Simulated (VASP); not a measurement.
# ReC3 (Fm-3m) in VASP: further runs

One crystal, ReC3, is run at these levels: PBE; tasks: single point, relaxation of cell and atoms.

All numbers are computed with VASP 6.6.1; they aren't measurements. Logs are shortened: lines on timing, memory, paths and dates and some standing lists are left out, and cuts for length are marked.

**1. The cell of the first run**

It takes space group Fm-3m (No. 225, cubic). The conventional cell has a = 5.178 Å, b = 5.178 Å, c = 5.178 Å, α = 90.00°, β = 90.00°, γ = 90.00°. Re (site symmetry m-3m) has 8 C at 2.24 Å as nearest neighbours. Around C (site symmetry -43m) lie 4 Re at 2.24 Å and 4 C at 2.24 Å. C (site symmetry m-3m) has 8 C at 2.24 Å as nearest neighbours.

The cell was built by a generator and needn't be a form met in nature.

**2. Single point, PBE (species swapped into the GaPd3 type (Fm-3m, No. 225))**

INCAR reads:

```
SYSTEM = ReC3
PREC     = Accurate       ! precision mode
ENCUT    = 520            ! plane-wave cutoff, eV
EDIFF    = 1E-6           ! SCF threshold, eV
ISMEAR   = 0              ! smearing method
SIGMA    = 0.1            ! smearing width, eV
LREAL    = .False.        ! projectors in reciprocal space
LASPH    = .True.         ! aspherical terms in the spheres
NELM     = 60             ! most SCF steps
ALGO     = Fast           ! electronic algorithm
ISIF     = 2              ! what is computed and relaxed
LWAVE    = .False.        ! write WAVECAR
LCHARG   = .False.        ! write CHGCAR
GGA      = PE             ! functional
NBANDS   = 18             ! bands
```

KPOINTS reads:

```
Automatic mesh
0
Gamma
  16 16 16
  0 0 0
```

POSCAR reads:

```
ReC3
1.0
    0.0000000000      2.5887894744      2.5887894744
    2.5887894744      0.0000000000      2.5887894744
    2.5887894744      2.5887894744      0.0000000000
Re C
1 3
Direct
    0.0000000000      0.0000000000      0.0000000000
    0.2500000000      0.2500000000      0.2500000000
    0.7500000000      0.7500000000      0.7500000000
    0.5000000000      0.5000000000      0.5000000000
```

Potentials or basis: VASP PAW PBE potentials, release 64 (Re, C).

Run with:

```console
$ cat potpaw_PBE.64/Re/POTCAR potpaw_PBE.64/C/POTCAR > POTCAR
$ mpirun -np 1 vasp_std > vasp.out
```

OUTCAR:

```text
SYSTEM = ReC3
   PREC = Accurate
   ENCUT = 520
   EDIFF = 1E-6
   ISMEAR = 0
   LREAL = .False.
   LASPH = .True.
   NELM = 60
   ISIF = 2
   GGA = PE

 ion  position               nearest neighbor table
   1  0.000  0.000  0.000-   3 2.24   3 2.24   3 2.24   2 2.24   3 2.24   2 2.24   2 2.24   2 2.24
                             4 2.59   4 2.59   4 2.59   4 2.59   4 2.59   4 2.59
   2  0.250  0.250  0.250-   1 2.24   1 2.24   1 2.24   1 2.24
   3  0.750  0.750  0.750-   1 2.24   1 2.24   1 2.24   1 2.24
   4  0.500  0.500  0.500-   1 2.59   1 2.59   1 2.59   1 2.59   1 2.59   1 2.59

  LATTYP: Found a face centered cubic cell.
 ALAT       =     5.1775789488

  Lattice vectors:

 A1 = (   0.0000000000,   2.5887894744,   2.5887894744)
 A2 = (   2.5887894744,   0.0000000000,   2.5887894744)
 A3 = (   2.5887894744,   2.5887894744,   0.0000000000)

Analysis of symmetry for initial positions (statically):
=====================================================================
 Subroutine PRICEL returns:
 Original cell was already a primitive cell.

 Routine SETGRP: Setting up the symmetry group for a
 face centered cubic supercell.

 Subroutine GETGRP returns: Found 48 space group operations
 (whereof 48 operations were pure point group operations)
 out of a pool of 48 trial point group operations.

The static configuration has the point symmetry O_h .

Analysis of symmetry for dynamics (positions and initial velocities):
=====================================================================
 Subroutine PRICEL returns:
 Original cell was already a primitive cell.

 Routine SETGRP: Setting up the symmetry group for a
 face centered cubic supercell.

 Subroutine GETGRP returns: Found 48 space group operations
 (whereof 48 operations were pure point group operations)
 out of a pool of 48 trial point group operations.

The dynamic configuration has the point symmetry O_h .

 Subroutine INISYM returns: Found 48 space group operations
 (whereof 48 operations are pure point group operations),
 and found     1 'primitive' translations

----------------------------------------------------------------------------------------

                                     Primitive cell

  volume of cell :      34.6993

  direct lattice vectors                    reciprocal lattice vectors
     0.000000000  2.588789474  2.588789474    -0.193140464  0.193140464  0.193140464
     2.588789474  0.000000000  2.588789474     0.193140464 -0.193140464  0.193140464
     2.588789474  2.588789474  0.000000000     0.193140464  0.193140464 -0.193140464

  length of vectors
[... 92 lines left out ...]
   ISIF   =      2    stress and relaxation
   ISYM   =      2    0-nonsym 1-usesym 2-fastsym
   POTIM  = 0.5000    time-step for ionic-motion
   TEBEG  =    0.0;   TEEND  =   0.0 temperature during run
   PSTRESS=    0.0 pullay stress
   NELECT =      19.0000    total number of electrons
   NUPDOWN=      -1.0000    fix difference up-down
   EMIN   =  10.00;   EMAX   =-10.00  energy-range for DOS
   EFERMI =   0.00;   METHOD = LEGACY
   ISMEAR =     0;   SIGMA  =   0.10  broadening in eV -4-tet -1-fermi 0-gaus
   EFERMI_NEDOS =   21; number of points for ismear=-14 and -15
   IALGO  =     68    algorithm
   IMIX   =      4    mixing-type and parameters
     AMIX     =   0.40;   BMIX     =  1.00
     AMIX_MAG =   1.60;   BMIX_MAG =  1.00
  volume/ion in A,a.u.               =       8.67        58.54
  Fermi-wavevector in a.u.,A,eV,Ry     =   1.339325  2.530957 24.406013  1.793791
  Thomas-Fermi vector in A             =   2.467726
   LORBIT       =      0    0 simple, 1 ext, 2 COOP (PROOUT), +10 PAW based schemes
   GGA     = PE    functional components
   LHFCALC =     F    Hartree Fock is set to
   AEXX    =    0.0000 exact exchange contribution
   IVDW    =     0    specifies the selected vdW correction
   LEPSILON=     F    determine dielectric tensor
   LRPA    =     F    only Hartree local field effects (RPA)
 non-spin polarized calculation
 RMM-DIIS sequential band-by-band and
 Gauss-broadening in eV      SIGMA  =   0.10
  energy-cutoff  :      520.00
  volume of cell :       34.70
 maximum number of plane-waves:       950
   NGX = 13   NGY = 13   NGZ = 13

 number of electron      19.0000001 magnetization

 Free energy of the ion-electron system (eV)
  ---------------------------------------------------
  ext. energy  EPLUGINS =         0.00000000
  ---------------------------------------------------
  free energy    TOTEN  =       -28.68091699 eV

  energy without entropy =      -28.66996032  energy(sigma->0) =      -28.67543866

 E-fermi :   8.2607     XC(G=0): -13.3323

 val. band max:        8.2483391700   @ k =   0.4375   0.1875   0.0000
 cond. band min:       8.2879751171   @ k =  -0.1250   0.0625   0.0000
 fundamental gap:      0.0396359471
 Fermi energy:         8.2606923849

 k-point     1 :       0.0000    0.0000    0.0000
  band No.  band energies     occupation
      1      -8.5272      2.00000
      2       1.4806      2.00000
      3       1.6596      2.00000
      4       1.6596      2.00000
      5       1.6596      2.00000
      6       3.9151      2.00000
[... 481 lines left out ...]
      5       2.9682      2.00000
      6       3.3299      2.00000
[... 10 lines left out ...]
     17      15.3706      0.00000
     18      21.6191      0.00000

 [... further k-points ...]

------------------------ aborting loop because EDIFF is reached ----------------------------------------

  FORCE on cell =-STRESS in cart. coord.  units (eV):
  Direction    XX          YY          ZZ          XY          YZ          ZX
  --------------------------------------------------------------------------------------
  -------------------------------------------------------------------------------------
  Total        0.3498411      0.3498411      0.3498411     -0.0000000      0.0000000     -0.0000000
  in kB       16.1532983     16.1532983     16.1532983     -0.0000000      0.0000000     -0.0000000
  external PRESSURE =      16.1532983 kB  Pullay stress =       0.0000000 kB

 VOLUME and BASIS-vectors are now :
 -----------------------------------------------------------------------------
  energy-cutoff  :      520.00
  volume of cell :       34.70
      direct lattice vectors                 reciprocal lattice vectors
     0.000000000  2.588789474  2.588789474    -0.193140464  0.193140464  0.193140464
     2.588789474  0.000000000  2.588789474     0.193140464 -0.193140464  0.193140464
     2.588789474  2.588789474  0.000000000     0.193140464  0.193140464 -0.193140464

 POSITION                                       TOTAL-FORCE (eV/Angst)
 -----------------------------------------------------------------------------------
      0.00000      0.00000      0.00000         0.000000     -0.000000     -0.000000
      1.29439      1.29439      1.29439        -0.000000      0.000000      0.000000
      3.88318      3.88318      3.88318         0.000000     -0.000000     -0.000000
      2.58879      2.58879      2.58879         0.000000     -0.000000     -0.000000
 -----------------------------------------------------------------------------------
    total drift:                                0.000000     -0.000000      0.000000

  FREE ENERGIE OF THE ION-ELECTRON SYSTEM (eV)
  ---------------------------------------------------
  free  energy   TOTEN  =       -28.6809169890 eV

  energy  without entropy=      -28.6699603211  energy(sigma->0) =      -28.67543866
```

stdout:

```text
POSCAR found type information on POSCAR ReC
 POSCAR found :  2 types and       4 ions
 scaLAPACK will be used
 LDA part: xc-table for (Slater+PW92), standard interpolation
 POSCAR, INCAR and KPOINTS ok, starting setup
 FFT: planning ... GRIDC
 FFT: planning ... GRID_SOFT
 FFT: planning ... GRID
 WAVECAR not read
 entering main loop
```

Wall time 74 s (1 thread of Intel Xeon Platinum 8488C (Sapphire Rapids), shared host); peak memory 0.21 GiB.

What came out:

```
Free energy            : -28.6809 eV
Pressure               : 1.6 GPa
Band gap on the k mesh : none (metal or under the smearing width)
```

(Part 1 of 3 ends here.)
